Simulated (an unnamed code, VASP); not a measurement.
# Ga12Ge13O44 (amorphous 32Ga2O3-68GeO2 (mol %)) in two plane-wave programs, part 2 of 3

Wanted: the spread between two codes on one cell, functional and k mesh. The cell is taken from a series of runs on this material, whose earlier steps may have relaxed, scaled, displaced or heated it; both programs get it as it stands.

VASP 6.6.1 and the unnamed code.

So far. Step 3 (VASP: single point, PBE, pair 1): The run ends at a pressure of -3.81 GPa, with forces up to 2.5 eV/Å.

## Step 4: Side by side

Known differences besides the potentials themselves: fixed occupations in the unnamed code, narrow Gaussian smearing in VASP; the cutoff is 420 eV in the unnamed code and 600 eV in VASP (PREC = Accurate, projectors in real space). Total energies have different zeros and are not compared.

The two programs side by side:

| quantity | unnamed code | VASP | difference |
| --- | --- | --- | --- |
| pressure (GPa) | -3.63 | -3.81 | +0.19 |
| gap on the k mesh (eV) | 0.777 | 0.758 | +0.019 |

Forces on 9 of the 69 atoms, those with the largest forces and the largest differences (eV/Å; atoms numbered as in POSCAR):

| atom | unnamed code x, y, z | VASP x, y, z |
| --- | --- | --- |
| Ge17 | -0.614, 0.592, -0.347 | -0.619, 0.507, -0.342 |
| O27 | 0.116, -1.880, 1.394 | 0.130, -1.826, 1.365 |
| O31 | 0.452, 1.201, -2.182 | 0.447, 1.200, -2.144 |
| O34 | -1.562, -0.304, -1.520 | -1.519, -0.298, -1.447 |
| O50 | -0.172, -1.101, 2.274 | -0.158, -1.079, 2.206 |
| O52 | 1.857, 1.334, 0.032 | 1.819, 1.302, 0.037 |
| O55 | -0.053, 0.653, 2.346 | -0.061, 0.649, 2.300 |
| O66 | 0.065, 0.278, 2.239 | 0.070, 0.286, 2.185 |
| O68 | -1.291, 0.971, 0.563 | -1.240, 0.915, 0.532 |

The forces differ by 26 meV/Å r.m.s., which is 3.1 % of the r.m.s. force of 0.833 eV/Å (both taken over all components). A gap on the mesh is an upper bound, since the band edges may lie between its points.

## Step 5: unnamed code: single point, PBE, pair 2

A single point takes one fixed geometry, so differences don't come from the geometry; what else differs is listed under the comparison. The cell compared in this pair holds 885.31 Å³, against 826.15 Å³ for the pair before.

The cell is taken from a series of runs on this material, whose earlier steps may have relaxed, scaled, displaced or heated it; both programs get it as it stands.

File input.yaml:

```yaml
crystal:
  lattice:
    - [9.60207, 0.0, 0.0]
    - [0.0, 9.60207, 0.0]
    - [0.0, 0.0, 9.60207]
  atoms:
    - { symbol: Ga, position: [0.68117, 0.775, 0.30732] }
    - { symbol: Ga, position: [0.18414, 0.57939, 0.57594] }
    - { symbol: Ga, position: [0.17559, 0.75017, 0.92792] }
    - { symbol: Ga, position: [0.35387, 0.63618, 0.24343] }
    - { symbol: Ga, position: [0.71739, 0.08277, 0.09048] }
    - { symbol: Ga, position: [0.44506, 0.26089, 0.16359] }
    - { symbol: Ga, position: [0.6011, 0.85893, 0.71456] }
    - { symbol: Ga, position: [0.15945, 0.38522, 0.31872] }
    - { symbol: Ga, position: [0.87558, 0.85058, 0.00408] }
    - { symbol: Ga, position: [0.60377, 0.68561, 0.02438] }
    - { symbol: Ga, position: [0.39871, 0.9219, 0.03026] }
    - { symbol: Ga, position: [0.81801, 0.4382, 0.98333] }
    - { symbol: Ge, position: [0.97857, 0.61254, 0.17965] }
    - { symbol: Ge, position: [0.18983, 0.43007, 0.91796] }
    - { symbol: Ge, position: [0.75609, 0.15094, 0.79794] }
    - { symbol: Ge, position: [0.75266, 0.35816, 0.32532] }
    - { symbol: Ge, position: [0.24802, 0.93641, 0.64388] }
    - { symbol: Ge, position: [0.51433, 0.4043, 0.83513] }
    - { symbol: Ge, position: [0.09105, 0.03999, 0.19639] }
    - { symbol: Ge, position: [0.89519, 0.65351, 0.73111] }
    - { symbol: Ge, position: [0.45951, 0.98502, 0.38713] }
    - { symbol: Ge, position: [0.06896, 0.24274, 0.65491] }
    - { symbol: Ge, position: [0.53229, 0.56095, 0.51893] }
    - { symbol: Ge, position: [0.77775, 0.053, 0.49507] }
    - { symbol: Ge, position: [0.01221, 0.79443, 0.43895] }
    - { symbol: O, position: [0.26519, 0.88952, 0.81389] }
    - { symbol: O, position: [0.49269, 0.50424, 0.68676] }
    - { symbol: O, position: [0.89282, 0.91775, 0.50948] }
    - { symbol: O, position: [0.68963, 0.8625, 0.12271] }
    - { symbol: O, position: [0.41638, 0.85686, 0.27096] }
    - { symbol: O, position: [0.12079, 0.59552, 0.31203] }
    - { symbol: O, position: [0.77516, 0.99327, 0.89202] }
    - { symbol: O, position: [0.12384, 0.37506, 0.53466] }
    - { symbol: O, position: [0.19703, 0.57143, 0.79516] }
    - { symbol: O, position: [0.59893, 0.72711, 0.49818] }
    - { symbol: O, position: [0.88409, 0.72794, 0.31072] }
    - { symbol: O, position: [0.36411, 0.37605, 0.9324] }
    - { symbol: O, position: [0.36095, 0.57679, 0.45987] }
    - { symbol: O, position: [0.05127, 0.76232, 0.09004] }
    - { symbol: O, position: [0.88353, 0.45136, 0.24088] }
    - { symbol: O, position: [0.89673, 0.1885, 0.68055] }
    - { symbol: O, position: [0.17336, 0.79311, 0.55912] }
    - { symbol: O, position: [0.22309, 0.00771, 0.08014] }
    - { symbol: O, position: [0.33222, 0.41874, 0.22] }
    - { symbol: O, position: [0.98779, 0.77315, 0.8309] }
    - { symbol: O, position: [0.51255, 0.09234, 0.05706] }
    - { symbol: O, position: [0.82769, 0.63692, 0.04905] }
    - { symbol: O, position: [0.52545, 0.82589, 0.89681] }
    - { symbol: O, position: [0.91919, 0.02204, 0.13557] }
    - { symbol: O, position: [0.89155, 0.49111, 0.80193] }
    - { symbol: O, position: [0.56668, 0.62822, 0.21988] }
    - { symbol: O, position: [0.10868, 0.21014, 0.25337] }
    - { symbol: O, position: [0.61564, 0.49705, 0.94871] }
    - { symbol: O, position: [0.64636, 0.9832, 0.37909] }
    - { symbol: O, position: [0.07927, 0.48994, 0.04802] }
    - { symbol: O, position: [0.40959, 0.94773, 0.55977] }
    - { symbol: O, position: [0.16175, 0.09127, 0.62033] }
    - { symbol: O, position: [0.64951, 0.29018, 0.195] }
    - { symbol: O, position: [0.6068, 0.25972, 0.78801] }
    - { symbol: O, position: [0.09997, 0.92143, 0.33376] }
    - { symbol: O, position: [0.80953, 0.2067, 0.40803] }
    - { symbol: O, position: [0.9705, 0.64431, 0.56703] }
    - { symbol: O, position: [0.7329, 0.71877, 0.74712] }
    - { symbol: O, position: [0.65215, 0.4492, 0.4442] }
    - { symbol: O, position: [0.12562, 0.29933, 0.81494] }
    - { symbol: O, position: [0.33277, 0.69756, 0.04933] }
    - { symbol: O, position: [0.68081, 0.03587, 0.64789] }
    - { symbol: O, position: [0.41414, 0.14632, 0.33246] }
    - { symbol: O, position: [0.80531, 0.24255, 0.95999] }
kpoints:
  mp_grid: { grid: [1, 1, 1] }
hamiltonian:
  xc: pbe
scf:
  occupations: { method: fixed }
output:
  forces: true
  stress: true
  populations: true
  dos:
    method: { smearing: { sigma: 0.1 } }
    de: 0.1
    projected: { site_lists: { Ga: [Ga], Ge: [Ge], O: [O] } }
  eigenvalues: true
  write_density: true
  write_potential: true
  volumetric_format: npy
```

Started as:

```bash
$ dft run input.yaml --threads 8 --pin off --max-ram 15872MiB --backend cpu --events-out ev --progress --plain --runs-dir out
```

Numbers of over 12 decimals in the logs are rounded to 6 here.

Output:

```text
[...]
Crystal: 69 atoms, lattice volume = 885.308 Å³
Basis set: ecut = 420 eV, 17269 PW (Γ), exchange–correlation on 144×144×144 points (8 copies of the dense FFT grid, shifted against one another)
Bands: 370, of which v1, the nominal top of the filled ones, is band 301 counted from 1 (300 counted from 0)
Symmetry: 1 space group operations
[...]
k-points: 1
[...]
--- Löwdin populations: 69 sites ---
  site symbol       q [e]
     0     Ga     11.9859
     1     Ga     11.9823
     2     Ga     11.9876
     3     Ga     12.0045
     4     Ga     11.9924
     5     Ga     11.9499
     6     Ga     11.9543
     7     Ga     11.9607
[...]
65      O      6.6287
    66      O      6.6699
    67      O      6.7390
    68      O      6.6551
  spilling = 0.004123 (of n_electrons = 602.000000)
[key lines of the parts left out:]
SCF converged after 10 iterations
Free energy (F): -126189.011703 eV
Fermi energy:    5.738454 eV
P = ⅓ Tr σ = -1.5661 GPa (-15.661 kbar)
```

Elapsed: 7.9 s, on 8 threads of Arm Neoverse V2, shared host; peak memory 1.3 GiB.

## Step 6: VASP: single point, PBE, pair 2

The same cell, functional and mesh now go to VASP, with its own data sets.

File INCAR:

```
SYSTEM = Ga12Ge13O44
PREC = Accurate
ENCUT = 600
EDIFF = 1E-06
NELM = 120
ISMEAR = 0
SIGMA = 0.01
LREAL = Auto
ALGO = Normal
GGA = PE
NBANDS = 352
LORBIT = 11
LWAVE = .FALSE.
LCHARG = .FALSE.
ISIF = 2
LASPH = .TRUE.
GGA_COMPAT = .FALSE.
EFERMI = MIDGAP
NCORE = 2
```

File POSCAR:

```
Ga12Ge13O44
1.0
    9.6020700000      0.0000000000      0.0000000000
    0.0000000000      9.6020700000      0.0000000000
    0.0000000000      0.0000000000      9.6020700000
Ga Ge O
12 13 44
Direct
    0.6811700000      0.7750000000      0.3073200000
    0.1841400000      0.5793900000      0.5759400000
    0.1755900000      0.7501700000      0.9279200000
    0.3538700000      0.6361800000      0.2434300000
    0.7173900000      0.0827700000      0.0904800000
    0.4450600000      0.2608900000      0.1635900000
    0.6011000000      0.8589300000      0.7145600000
    0.1594500000      0.3852200000      0.3187200000
    0.8755800000      0.8505800000      0.0040800000
    0.6037700000      0.6856100000      0.0243800000
    0.3987100000      0.9219000000      0.0302600000
    0.8180100000      0.4382000000      0.9833300000
    0.9785700000      0.6125400000      0.1796500000
    0.1898300000      0.4300700000      0.9179600000
    0.7560900000      0.1509400000      0.7979400000
    0.7526600000      0.3581600000      0.3253200000
    0.2480200000      0.9364100000      0.6438800000
    0.5143300000      0.4043000000      0.8351300000
    0.0910500000      0.0399900000      0.1963900000
    0.8951900000      0.6535100000      0.7311100000
    0.4595100000      0.9850200000      0.3871300000
    0.0689600000      0.2427400000      0.6549100000
    0.5322900000      0.5609500000      0.5189300000
    0.7777500000      0.0530000000      0.4950700000
    0.0122100000      0.7944300000      0.4389500000
    0.2651900000      0.8895200000      0.8138900000
    0.4926900000      0.5042400000      0.6867600000
    0.8928200000      0.9177500000      0.5094800000
    0.6896300000      0.8625000000      0.1227100000
    0.4163800000      0.8568600000      0.2709600000
    0.1207900000      0.5955200000      0.3120300000
    0.7751600000      0.9932700000      0.8920200000
    0.1238400000      0.3750600000      0.5346600000
    0.1970300000      0.5714300000      0.7951600000
    0.5989300000      0.7271100000      0.4981800000
    0.8840900000      0.7279400000      0.3107200000
    0.3641100000      0.3760500000      0.9324000000
    0.3609500000      0.5767900000      0.4598700000
    0.0512700000      0.7623200000      0.0900400000
    0.8835300000      0.4513600000      0.2408800000
    0.8967300000      0.1885000000      0.6805500000
    0.1733600000      0.7931100000      0.5591200000
    0.2230900000      0.0077100000      0.0801400000
    0.3322200000      0.4187400000      0.2200000000
    0.9877900000      0.7731500000      0.8309000000
    0.5125500000      0.0923400000      0.0570600000
    0.8276900000      0.6369200000      0.0490500000
    0.5254500000      0.8258900000      0.8968100000
    0.9191900000      0.0220400000      0.1355700000
    0.8915500000      0.4911100000      0.8019300000
    0.5666800000      0.6282200000      0.2198800000
    0.1086800000      0.2101400000      0.2533700000
    0.6156400000      0.4970500000      0.9487100000
    0.6463600000      0.9832000000      0.3790900000
    0.0792700000      0.4899400000      0.0480200000
    0.4095900000      0.9477300000      0.5597700000
    0.1617500000      0.0912700000      0.6203300000
    0.6495100000      0.2901800000      0.1950000000
    0.6068000000      0.2597200000      0.7880100000
    0.0999700000      0.9214300000      0.3337600000
    0.8095300000      0.2067000000      0.4080300000
    0.9705000000      0.6443100000      0.5670300000
    0.7329000000      0.7187700000      0.7471200000
    0.6521500000      0.4492000000      0.4442000000
    0.1256200000      0.2993300000      0.8149400000
    0.3327700000      0.6975600000      0.0493300000
    0.6808100000      0.0358700000      0.6478900000
    0.4141400000      0.1463200000      0.3324600000
    0.8053100000      0.2425500000      0.9599900000
```

File KPOINTS:

```
Automatic mesh
0
Gamma
1 1 1
0 0 0
```

PAW data sets: Ga_d, Ge_d and O (PBE family, release 64).

Started as:

```bash
$ mpirun -np 8 vasp_gam
```

Output:

```text
[... set-up lines as in an earlier step ...]
 entering main loop
       N       E                     dE             d eps       ncg     rms          rms(c)
DAV:   1     0.198039671723E+05    0.19804E+05   -0.22309E+05   856   0.473E+03
DAV:   2     0.515766135397E+04   -0.14646E+05   -0.13419E+05   704   0.141E+03
DAV:   3     0.477244479098E+03   -0.46804E+04   -0.44371E+04   840   0.450E+02
DAV:   4    -0.383850787324E+03   -0.86110E+03   -0.82900E+03   816   0.201E+02
[...]
DAV:  17    -0.412489812106E+03   -0.11332E-04   -0.16652E-04  1112   0.454E-02    0.821E-03
DAV:  18    -0.412489814017E+03   -0.19107E-05   -0.24118E-05   984   0.250E-02    0.596E-03
DAV:  19    -0.412489813867E+03    0.15000E-06   -0.45613E-06   672   0.151E-02
   1 F= -.41248981E+03 E0= -.41248981E+03  d E =0.000000E+00
```

OUTCAR, selected parts (step 6):

```text
  Total       -2.8941364    -18.9552254     -8.0168622      4.4135420      9.3172160     14.2970759
  in kB       -5.2376318    -34.3040134    -14.5084292      7.9873598     16.8617305     25.8739779
  external PRESSURE =     -18.0166915 kB  Pullay stress =       0.0000000 kB

 POSITION                                       TOTAL-FORCE (eV/Angst)
 -----------------------------------------------------------------------------------
      6.54064      7.44160      2.95091        -0.398909     -0.224246      0.161346
      1.76813      5.56334      5.53022        -0.134541     -0.100426      1.295799
      1.68603      7.20318      8.90995        -0.891803     -0.716039     -0.591102
      3.39788      6.10864      2.33743         0.834762      0.263383     -0.281512
      6.88843      0.79476      0.86880         0.130657      0.332945     -0.656639
      4.27350      2.50508      1.57080         0.489992     -1.226658      1.737945
      5.77180      8.24751      6.86126         1.297304     -0.800270      0.092015
      1.53105      3.69891      3.06037         0.132763     -1.298359     -0.490905
      8.40738      8.16733      0.03918         1.077358     -0.197186      0.053459
      5.79744      6.58328      0.23410         0.106538     -0.314391      0.508464
      3.82844      8.85215      0.29056        -0.596600      0.583450      1.088313
      7.85459      4.20763      9.44200        -0.011312      0.613893     -1.679560
      9.39630      5.88165      1.72501        -0.513058      0.570332     -0.320658
      1.82276      4.12956      8.81432        -0.883738      1.175778     -1.211707
[...]
-----------------------------------------------------------------------------------
    total drift:                                0.008566     -0.003426      0.006487

  FREE ENERGIE OF THE ION-ELECTRON SYSTEM (eV)
  ---------------------------------------------------
  free  energy   TOTEN  =      -412.4898138666 eV

  energy  without entropy=     -412.4898138666  energy(sigma->0) =     -412.48981387

[... 1 part as in an earlier step ...]

[... 2 further parts left out ...]
[key lines of the parts left out:]
E-fermi :   2.7826
```

The run ends at a pressure of -1.80 GPa, with forces up to 3.0 eV/Å.

## Step 7: Comparison

Both answers:

| quantity | unnamed code | VASP | difference |
| --- | --- | --- | --- |
| pressure (GPa) | -1.57 | -1.80 | +0.24 |
| gap on the k mesh (eV) | 0.899 | 0.875 | +0.024 |

Forces on 8 of the 69 atoms, those with the largest forces and the largest differences (eV/Å; atoms numbered as in POSCAR):

| atom | unnamed code x, y, z | VASP x, y, z |
| --- | --- | --- |
| O38 | -2.383, 0.155, -0.754 | -2.330, 0.147, -0.746 |
| O45 | 0.969, 1.846, 1.571 | 0.946, 1.814, 1.517 |
| O49 | -2.018, -0.535, -1.215 | -1.960, -0.518, -1.181 |
| O53 | 1.291, 1.274, 1.561 | 1.229, 1.224, 1.502 |
| O58 | -1.171, -1.084, -1.622 | -1.112, -1.060, -1.582 |
| O62 | 1.434, -0.861, -2.001 | 1.396, -0.852, -1.957 |
| O63 | -2.830, 1.245, 0.017 | -2.725, 1.192, 0.009 |
| O68 | -0.556, 2.040, -0.438 | -0.545, 1.964, -0.385 |

The forces differ by 29 meV/Å r.m.s., which is 3.4 % of the r.m.s. force of 0.870 eV/Å (both taken over all components). A gap on the mesh is an upper bound, since the band edges may lie between its points.

[end of part 2 of 3]

[Lines on the potential files, build, host, timing and source positions are cut from VASP's logs without a mark.]

[Logs are printed without paths, hosts, clocks, repeated set-up lines and the standing remarks that a program may print on its own settings, such as how far it seeks lower states.]

[Hosts, paths, dates, database ids (printed as entryN), source tags and the programs' standing remarks are cut or masked in the printed files.]

[VASP runs that did not converge can be left out without a line of their own.]
